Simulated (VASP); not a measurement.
# A VASP study of Fe2B (SCAN): structure first, properties next, part 7 of 10

What structure does Fe2B take at this level, and what are its properties? The start is a cell from a database of measured crystal structures.

VASP 6.6.1, plane waves and PAW; the level of theory is named at each step.

Still holding for the runs below: The magnetic order is the lowest of the few collinear ones that converged above; longer or canted patterns were not tried.

So far. Step 11 (Bands along the symmetry lines (SCAN)): Spin up: of the bands kept, 3 cross the Fermi level on this path. Spin down: of the bands kept, 2 cross the Fermi level on this path. Step 12 (Density of states (SCAN)): The finer mesh and the other smearing move the Fermi level by +0.03 eV from the 7×7×7 run, a small shift, which tests the Fermi level alone. Of the states within 0.3 eV of the Fermi level, the largest shares in the PAW spheres are Fe d 82 % and Fe p 6 %.

## 13. Volume scan with SCAN, volume scale 0.94

Level of this step: SCAN, spin-polarised from a ferromagnetic start; plane waves and PAW (Fe, B) (VASP).

An equation of state needs energies on both sides of the minimum, all on one mesh and cutoff.

Input file INCAR:

```
SYSTEM = Fe2B
PREC = Accurate
ENCUT = 420
EDIFF = 1E-06
NELM = 100
ISMEAR = 1
SIGMA = 0.2
LREAL = .FALSE.
ALGO = Normal
METAGGA = SCAN
LASPH = .TRUE.
NBANDS = 34
ISPIN = 2
MAGMOM = 2.45 2.45 2.45 2.45 -0.228 -0.228
LMAXMIX = 4
LORBIT = 11
LWAVE = .FALSE.
LCHARG = .FALSE.
KPAR = 8
ISIF = 2
```

Input file POSCAR:

```
Fe2B
1.0
   -2.4799024711      2.4799024711      2.0812330777
    2.4799024711     -2.4799024711      2.0812330777
    2.4799024711      2.4799024711     -2.0812330777
Fe B
4 2
Direct
    0.6677792044      0.1677792044      0.8355584088
    0.1677792044      0.3322207956      0.5000000000
    0.3322207956      0.8322207956      0.1644415912
    0.8322207956      0.6677792044      0.5000000000
    0.2500000000      0.2500000000      0.0000000000
    0.7500000000      0.7500000000      0.0000000000
```

Input file KPOINTS:

```
Automatic mesh
0
Gamma
7 7 7
0 0 0
```

The projector-augmented-wave data sets are Fe and B (PBE family, release 64).

Command:

```bash
$ mpirun -np 8 vasp_std
```

Log:

```text
[... set-up lines as in an earlier step ...]
 entering main loop
       N       E                     dE             d eps       ncg     rms          rms(c)
DAV:   1     0.222669221366E+03    0.22267E+03   -0.13936E+04  5456   0.124E+03
DAV:   2    -0.821809617776E+02   -0.30485E+03   -0.28092E+03  5440   0.305E+02
DAV:   3    -0.102566006131E+03   -0.20385E+02   -0.19033E+02  6120   0.101E+02
DAV:   4    -0.103018099914E+03   -0.45209E+00   -0.44823E+00  6662   0.156E+01
DAV:   5    -0.103023862997E+03   -0.57631E-02   -0.57589E-02  6440   0.154E+00    0.403E+01
DAV:   6    -0.927437394957E+02    0.10280E+02   -0.66015E+01  6852   0.128E+02    0.223E+01
DAV:   7    -0.885981570372E+02    0.41456E+01   -0.13479E+01  6376   0.564E+01    0.123E+01
DAV:   8    -0.889110180824E+02   -0.31286E+00   -0.96584E-01  5652   0.667E+00    0.476E+00
DAV:   9    -0.888936101456E+02    0.17408E-01   -0.18156E-01  6896   0.383E+00    0.176E+00
DAV:  10    -0.889157208847E+02   -0.22111E-01   -0.77166E-02  6118   0.186E+00    0.563E-01
DAV:  11    -0.889191701655E+02   -0.34493E-02   -0.14928E-02  6372   0.859E-01    0.197E-01
DAV:  12    -0.889214773744E+02   -0.23072E-02   -0.37898E-03  6124   0.372E-01    0.927E-02
DAV:  13    -0.889212620043E+02    0.21537E-03   -0.88996E-04  6254   0.193E-01    0.519E-02
DAV:  14    -0.889211177568E+02    0.14425E-03   -0.16722E-04  6380   0.950E-02    0.333E-02
DAV:  15    -0.889209922432E+02    0.12551E-03   -0.22854E-05  6754   0.375E-02    0.199E-02
DAV:  16    -0.889209052512E+02    0.86992E-04   -0.46573E-06  5880   0.164E-02    0.905E-03
DAV:  17    -0.889209238147E+02   -0.18563E-04   -0.15065E-06  4228   0.929E-03    0.186E-03
DAV:  18    -0.889209315871E+02   -0.77724E-05   -0.27350E-07  2964   0.396E-03    0.129E-03
DAV:  19    -0.889209221720E+02    0.94151E-05   -0.61311E-08  2950   0.257E-03    0.513E-04
DAV:  20    -0.889209234285E+02   -0.12564E-05   -0.29055E-08  2906   0.124E-03    0.258E-04
DAV:  21    -0.889209230741E+02    0.35432E-06   -0.58626E-09  2896   0.736E-04
   1 F= -.88920923E+02 E0= -.88918832E+02  d E =-.627262E-02  mag=     8.6542
```

Run time: 89 s. Hardware: 8 MPI ranks of AMD EPYC 7R43, shared host; peak memory 1.7 GiB; 12 min of CPU time.

Parts of OUTCAR (step 13):

```text
   ENCUT  =  420.0 eV  30.87 Ry    5.56 a.u.   6.81  6.81  6.81*2*pi/ulx,y,z

   NELECT =      38.0000    total number of electrons

 E-fermi :   7.8632

 spin component 1
 k-point     1 :       0.0000    0.0000    0.0000
  band No.  band energies     occupation
    ...
     18       5.4179      1.00000
     19       6.1742      1.00000
     20       6.1742      1.00000
     21       6.5679      1.00000
     22       7.7781      0.82654
     23       9.2532     -0.00000
     24       9.2532     -0.00000
     25      10.9578     -0.00000
     26      10.9580     -0.00000
     27      12.3697      0.00000
    ...

 k-point     2 :       0.1429    0.0000    0.0000
  band No.  band energies     occupation
    ...
     18       5.6447      1.00000
     19       6.1539      1.00000
     20       6.1874      1.00000
     21       6.4569      1.00000
     22       7.6049      1.03483
     23       8.6658     -0.00000
     24       8.8189     -0.00000
     25      10.3780     -0.00000
     26      11.0006     -0.00000
     27      12.7386      0.00000
    ...

  Total        5.2202799      5.2202799      5.0245484      0.0000000      0.0000000      0.0000000
  in kB      163.3632850    163.3632850    157.2380702      0.0000000      0.0000000      0.0000000
  external PRESSURE =     161.3215467 kB  Pullay stress =       0.0000000 kB

 POSITION                                       TOTAL-FORCE (eV/Angst)
 -----------------------------------------------------------------------------------
      0.83215      3.31205      0.00000        -0.084402     -0.084402      0.000000
      1.64775      0.83215      0.00000         0.084402     -0.084402      0.000000
      1.64775     -0.83215      2.08123         0.084402      0.084402     -0.000000
      0.83215      1.64775      2.08123        -0.084402      0.084402      0.000000
      0.00000      0.00000      1.04062        -0.000000      0.000000      0.000000
      0.00000      0.00000      3.12185         0.000000      0.000000      0.000000
 -----------------------------------------------------------------------------------
    total drift:                                0.000000      0.000000     -0.000000

  FREE ENERGIE OF THE ION-ELECTRON SYSTEM (eV)
  ---------------------------------------------------
  free  energy   TOTEN  =       -88.9209230741 eV

  energy  without entropy=      -88.9146504575  energy(sigma->0) =      -88.91883220

 magnetization (x)
# of ion       s       p       d       tot
------------------------------------------
    1        0.006  -0.035   2.305   2.276
    2        0.006  -0.035   2.305   2.276
    3        0.006  -0.035   2.305   2.276
    4        0.006  -0.035   2.305   2.276
    5       -0.057  -0.163   0.000  -0.221
    6       -0.057  -0.163   0.000  -0.221
--------------------------------------------------
tot         -0.092  -0.467   9.221   8.662

[... 4 parts as in an earlier step ...]

[... 17 further parts left out ...]
```

The scan keeps the cell's shape and the fractional positions fixed.

This step gave:

```yaml
scf_cycles: 21
bands: 34
irreducible_k_points: 40
free_energy_toten: -88.9209 eV
energy_at_zero_smearing: -88.9188 eV
fermi_energy: 7.863 eV
pressure: 16.13 GPa
moment_of_the_cell_from_the_last_line_of_the_log: 8.654 μB
```

Spin moment in the PAW sphere by atom:

```csv
atom,spin moment in the PAW sphere (μB)
Fe1,2.28
Fe2,2.28
Fe3,2.28
Fe4,2.28
B5,-0.22
B6,-0.22
```

Force by atom:

```csv
atom,x (eV/Å),y (eV/Å),z (eV/Å),size
Fe1,-0.084,-0.084,0.000,0.119
Fe2,0.084,-0.084,0.000,0.119
Fe3,0.084,0.084,0.000,0.119
Fe4,-0.084,0.084,0.000,0.119
B5,0.000,0.000,0.000,0.000
B6,0.000,0.000,0.000,0.000
```

The pressure here is 16.13 GPa.

## 14. Volume scan with SCAN, volume scale 0.96

INCAR is that of step 13.

Edit POSCAR of step 13 so:

```diff
@@ -2,5 +2,5 @@
 1.0
-   -2.4799024711      2.4799024711      2.0812330777
-    2.4799024711     -2.4799024711      2.0812330777
-    2.4799024711      2.4799024711     -2.0812330777
+   -2.4973671485      2.4973671485      2.0958901316
+    2.4973671485     -2.4973671485      2.0958901316
+    2.4973671485      2.4973671485     -2.0958901316
 Fe B
```

KPOINTS is that of step 13.

Command:

```bash
$ mpirun -np 8 vasp_std
```

Log:

```text
[... set-up lines as in an earlier step ...]
 entering main loop
       N       E                     dE             d eps       ncg     rms          rms(c)
DAV:   1     0.220549116221E+03    0.22055E+03   -0.14037E+04  5448   0.124E+03
DAV:   2    -0.821931174871E+02   -0.30274E+03   -0.27864E+03  5444   0.304E+02
DAV:   3    -0.102695066609E+03   -0.20502E+02   -0.19078E+02  6116   0.101E+02
DAV:   4    -0.103164651188E+03   -0.46958E+00   -0.46533E+00  6666   0.159E+01
DAV:   5    -0.103170759436E+03   -0.61082E-02   -0.61030E-02  6464   0.156E+00    0.392E+01
DAV:   6    -0.930603677726E+02    0.10110E+02   -0.68300E+01  6850   0.129E+02    0.231E+01
DAV:   7    -0.886567215326E+02    0.44036E+01   -0.14254E+01  6390   0.578E+01    0.121E+01
DAV:   8    -0.889814349953E+02   -0.32471E+00   -0.10025E+00  5736   0.677E+00    0.469E+00
DAV:   9    -0.889742765887E+02    0.71584E-02   -0.18913E-01  6626   0.385E+00    0.187E+00
DAV:  10    -0.889953911456E+02   -0.21115E-01   -0.84286E-02  6368   0.199E+00    0.651E-01
DAV:  11    -0.889994781430E+02   -0.40870E-02   -0.15426E-02  6300   0.860E-01    0.265E-01
DAV:  12    -0.890021396232E+02   -0.26615E-02   -0.40341E-03  6286   0.399E-01    0.101E-01
DAV:  13    -0.890018916455E+02    0.24798E-03   -0.86857E-04  6178   0.203E-01    0.580E-02
DAV:  14    -0.890017524972E+02    0.13915E-03   -0.18441E-04  6482   0.105E-01    0.311E-02
DAV:  15    -0.890016167234E+02    0.13577E-03   -0.29949E-05  6658   0.413E-02    0.186E-02
DAV:  16    -0.890015351313E+02    0.81592E-04   -0.42163E-06  5896   0.153E-02    0.780E-03
DAV:  17    -0.890015643389E+02   -0.29208E-04   -0.15512E-06  3988   0.107E-02    0.261E-03
DAV:  18    -0.890015681909E+02   -0.38520E-05   -0.40255E-07  2954   0.461E-03    0.154E-03
DAV:  19    -0.890015543609E+02    0.13830E-04   -0.86848E-08  2940   0.294E-03    0.631E-04
DAV:  20    -0.890015584167E+02   -0.40558E-05   -0.36462E-08  2888   0.154E-03    0.515E-04
DAV:  21    -0.890015609295E+02   -0.25128E-05   -0.69986E-09  2880   0.771E-04    0.245E-04
DAV:  22    -0.890015613161E+02   -0.38659E-06   -0.23628E-09  2852   0.408E-04
   1 F= -.89001561E+02 E0= -.88999386E+02  d E =-.652460E-02  mag=     8.9357
```

It took 1.8 min on 8 MPI ranks; peak memory 1.7 GiB.

Parts of OUTCAR (step 14):

```text
   ENCUT  =  420.0 eV  30.87 Ry    5.56 a.u.   6.86  6.86  6.86*2*pi/ulx,y,z

   NELECT =      38.0000    total number of electrons

 E-fermi :   7.6404

 spin component 1
 k-point     1 :       0.0000    0.0000    0.0000
  band No.  band energies     occupation
    ...
     18       5.1542      1.00000
     19       5.8776      1.00000
     20       5.8777      1.00000
     21       6.2487      1.00000
     22       7.4449      1.02264
     23       8.9257     -0.00000
     24       8.9258     -0.00000
     25      10.6335     -0.00000
     26      10.6337     -0.00000
     27      11.9487      0.00000
    ...

 k-point     2 :       0.1429   -0.0000    0.0000
  band No.  band energies     occupation
    ...
     18       5.3714      1.00000
     19       5.8593      1.00000
     20       5.8899      1.00000
     21       6.1427      1.00000
     22       7.2778      1.01393
     23       8.3502     -0.00000
     24       8.5014     -0.00000
     25      10.0369     -0.00000
     26      10.6547     -0.00000
     27      12.3272      0.00000
    ...

  Total        3.4832047      3.4832047      3.3926462      0.0000000      0.0000000      0.0000000
  in kB      106.7324041    106.7324041    103.9575072      0.0000000      0.0000000      0.0000000
  external PRESSURE =     105.8074385 kB  Pullay stress =       0.0000000 kB

 POSITION                                       TOTAL-FORCE (eV/Angst)
 -----------------------------------------------------------------------------------
      0.83801      3.33538      0.00000        -0.028806     -0.028806      0.000000
      1.65935      0.83801      0.00000         0.028806     -0.028806      0.000000
      1.65935     -0.83801      2.09589         0.028806      0.028806     -0.000000
      0.83801      1.65935      2.09589        -0.028806      0.028806      0.000000
      0.00000      0.00000      1.04795         0.000000      0.000000      0.000000
      0.00000      0.00000      3.14384         0.000000     -0.000000      0.000000
 -----------------------------------------------------------------------------------
    total drift:                                0.000000      0.000000     -0.000000

  FREE ENERGIE OF THE ION-ELECTRON SYSTEM (eV)
  ---------------------------------------------------
  free  energy   TOTEN  =       -89.0015613161 eV

  energy  without entropy=      -88.9950367146  energy(sigma->0) =      -88.99938645

 magnetization (x)
# of ion       s       p       d       tot
------------------------------------------
    1        0.006  -0.033   2.377   2.351
    2        0.006  -0.033   2.377   2.351
    3        0.006  -0.033   2.377   2.351
    4        0.006  -0.033   2.377   2.351
    5       -0.058  -0.165   0.000  -0.223
    6       -0.058  -0.165   0.000  -0.223
--------------------------------------------------
tot         -0.092  -0.461   9.510   8.957

[... 4 parts as in an earlier step ...]

[... 17 further parts left out ...]
```

Numbers from this step:

```yaml
scf_cycles: 22
free_energy_toten: -89.0016 eV
energy_at_zero_smearing: -88.9994 eV
fermi_energy: 7.640 eV
pressure: 10.58 GPa
moment_of_the_cell_from_the_last_line_of_the_log: 8.936 μB
```

Spin moment in the PAW sphere by atom:

```csv
atom,spin moment in the PAW sphere (μB)
Fe1,2.35
Fe2,2.35
Fe3,2.35
Fe4,2.35
B5,-0.22
B6,-0.22
```

The pressure falls from 16.13 to 10.58 GPa.

The run ends at a pressure of 10.58 GPa, with forces up to 0.041 eV/Å.

## 15. Volume scan with SCAN, volume scale 0.98

INCAR is that of step 14.

Edit POSCAR of step 14 so:

```diff
@@ -2,5 +2,5 @@
 1.0
-   -2.4973671485      2.4973671485      2.0958901316
-    2.4973671485     -2.4973671485      2.0958901316
-    2.4973671485      2.4973671485     -2.0958901316
+   -2.5145909144      2.5145909144      2.1103450031
+    2.5145909144     -2.5145909144      2.1103450031
+    2.5145909144      2.5145909144     -2.1103450031
 Fe B
```

KPOINTS is that of step 14.

Command:

```bash
$ mpirun -np 8 vasp_std
```

Log:

```text
[... set-up lines as in an earlier step ...]
 entering main loop
       N       E                     dE             d eps       ncg     rms          rms(c)
DAV:   1     0.218937452549E+03    0.21894E+03   -0.13932E+04  5440   0.123E+03
DAV:   2    -0.826817926857E+02   -0.30162E+03   -0.27867E+03  5444   0.304E+02
DAV:   3    -0.102816140860E+03   -0.20134E+02   -0.18641E+02  6150   0.100E+02
DAV:   4    -0.103270376953E+03   -0.45424E+00   -0.45051E+00  6550   0.155E+01
[...]
DAV:  20    -0.890469410649E+02   -0.56357E-05   -0.28782E-08  2874   0.178E-03    0.622E-04
DAV:  21    -0.890469440087E+02   -0.29438E-05   -0.11906E-08  2882   0.913E-04    0.280E-04
DAV:  22    -0.890469433981E+02    0.61059E-06   -0.35035E-09  2832   0.615E-04
   1 F= -.89046943E+02 E0= -.89045792E+02  d E =-.345514E-02  mag=     9.1502
```

It took 93 s on 8 MPI ranks; peak memory 1.6 GiB; 12 min of CPU time.

From OUTCAR (step 15):

```text
  Total        1.7443189      1.7443189      1.7537235      0.0000000      0.0000000      0.0000000
  in kB       52.3586363     52.3586363     52.6409315      0.0000000      0.0000000      0.0000000
  external PRESSURE =      52.4527347 kB  Pullay stress =       0.0000000 kB

 POSITION                                       TOTAL-FORCE (eV/Angst)
 -----------------------------------------------------------------------------------
      0.84379      3.35838     -0.00000        -0.010003     -0.010003     -0.000000
      1.67080      0.84379      0.00000         0.010003     -0.010003     -0.000000
      1.67080     -0.84379      2.11035         0.010003      0.010003      0.000000
      0.84379      1.67080      2.11035        -0.010003      0.010003     -0.000000
      0.00000      0.00000      1.05517         0.000000      0.000000     -0.000000
      0.00000      0.00000      3.16552         0.000000      0.000000     -0.000000
 -----------------------------------------------------------------------------------
    total drift:                                0.000000      0.000000     -0.000000

  FREE ENERGIE OF THE ION-ELECTRON SYSTEM (eV)
  ---------------------------------------------------
  free  energy   TOTEN  =       -89.0469433981 eV

  energy  without entropy=      -89.0434882616  energy(sigma->0) =      -89.04579169

 magnetization (x)
# of ion       s       p       d       tot
------------------------------------------
    1        0.006  -0.031   2.434   2.409
    2        0.006  -0.031   2.434   2.409
    3        0.006  -0.031   2.434   2.409
    4        0.006  -0.031   2.434   2.409
    5       -0.058  -0.166   0.000  -0.225
    6       -0.058  -0.166   0.000  -0.225
--------------------------------------------------
tot         -0.091  -0.458   9.738   9.189

[... 1 part as in an earlier step ...]

[... 2 further parts left out ...]
[key lines of the parts left out:]
E-fermi :   7.4310
```

Spin moment in the PAW sphere by atom:

```csv
atom,spin moment in the PAW sphere (μB)
Fe1,2.41
Fe2,2.41
Fe3,2.41
Fe4,2.41
B5,-0.23
B6,-0.23
```

The pressure falls from 10.58 to 5.25 GPa.

The run ends at a pressure of 5.25 GPa, with forces up to 0.014 eV/Å.

## 16. Volume scan with SCAN, volume scale 1

INCAR is that of step 15.

Edit POSCAR of step 15 so:

```diff
@@ -2,5 +2,5 @@
 1.0
-   -2.5145909144      2.5145909144      2.1103450031
-    2.5145909144     -2.5145909144      2.1103450031
-    2.5145909144      2.5145909144     -2.1103450031
+   -2.5315819090      2.5315819090      2.1246045235
+    2.5315819090     -2.5315819090      2.1246045235
+    2.5315819090      2.5315819090     -2.1246045235
 Fe B
```

KPOINTS is that of step 15.

Command:

```bash
$ mpirun -np 8 vasp_std
```

Log:

```text
[... set-up lines as in an earlier step ...]
 entering main loop
       N       E                     dE             d eps       ncg     rms          rms(c)
DAV:   1     0.217585138558E+03    0.21759E+03   -0.13896E+04  5448   0.122E+03
DAV:   2    -0.827716376559E+02   -0.30036E+03   -0.27699E+03  5446   0.301E+02
DAV:   3    -0.102856850310E+03   -0.20085E+02   -0.18646E+02  6244   0.997E+01
DAV:   4    -0.103337855134E+03   -0.48100E+00   -0.47668E+00  6622   0.157E+01
[...]
DAV:  19    -0.890582698874E+02   -0.31969E-05   -0.13512E-07  2896   0.306E-03    0.124E-03
DAV:  20    -0.890582722790E+02   -0.23916E-05   -0.32415E-08  2886   0.182E-03    0.705E-04
DAV:  21    -0.890582726267E+02   -0.34769E-06   -0.16847E-08  2860   0.979E-04
   1 F= -.89058273E+02 E0= -.89058396E+02  d E =0.369760E-03  mag=     9.2837
```

Wall time 96 s (8 MPI ranks); peak memory 1.7 GiB; 13 min of CPU time.

OUTCAR, selected parts (step 16):

```text
  Total       -0.0017775     -0.0017775      0.0275380      0.0000000      0.0000000      0.0000000
  in kB       -0.0522884     -0.0522884      0.8100663      0.0000000      0.0000000      0.0000000
  external PRESSURE =       0.2351631 kB  Pullay stress =       0.0000000 kB

 POSITION                                       TOTAL-FORCE (eV/Angst)
 -----------------------------------------------------------------------------------
      0.84949      3.38108      0.00000        -0.002104     -0.002104      0.000000
      1.68209      0.84949      0.00000         0.002104     -0.002104      0.000000
      1.68209     -0.84949      2.12460         0.002104      0.002104      0.000000
      0.84949      1.68209      2.12460        -0.002104      0.002104     -0.000000
      0.00000      0.00000      1.06230         0.000000      0.000000     -0.000000
      0.00000      0.00000      3.18691        -0.000000     -0.000000     -0.000000
 -----------------------------------------------------------------------------------
    total drift:                                0.000000      0.000000     -0.000000

  FREE ENERGIE OF THE ION-ELECTRON SYSTEM (eV)
  ---------------------------------------------------
  free  energy   TOTEN  =       -89.0582726267 eV

  energy  without entropy=      -89.0586423864  energy(sigma->0) =      -89.05839588

[... 3 parts as in an earlier step ...]

[... 1 further part left out ...]
[key lines of the parts left out:]
E-fermi :   7.2349
```

Spin moment in the PAW sphere by atom:

```csv
atom,spin moment in the PAW sphere (μB)
Fe1,2.45
Fe2,2.45
Fe3,2.45
Fe4,2.45
B5,-0.23
B6,-0.23
```

The pressure falls from 5.25 to 0.02 GPa.

The run ends at a pressure of 0.02 GPa, with forces up to 0.0030 eV/Å.

(Part 7 of 10 ends here.)

[Lines on the potential files, build, host, timing and source positions are cut from VASP's logs without a mark.]

[Logs are printed without paths, hosts, clocks, repeated set-up lines and the standing remarks that a program may print on its own settings, such as how far it seeks lower states.]

[Hosts, paths, dates, database ids (printed as entryN), source tags and the programs' standing remarks are cut or masked in the printed files.]

[A measured line is paired with the nearest computed mode of its activity, which favours agreement.]

[In band tables of VASP the shares of atoms and orbitals are scaled to a sum of 1 inside the atoms' spheres.]
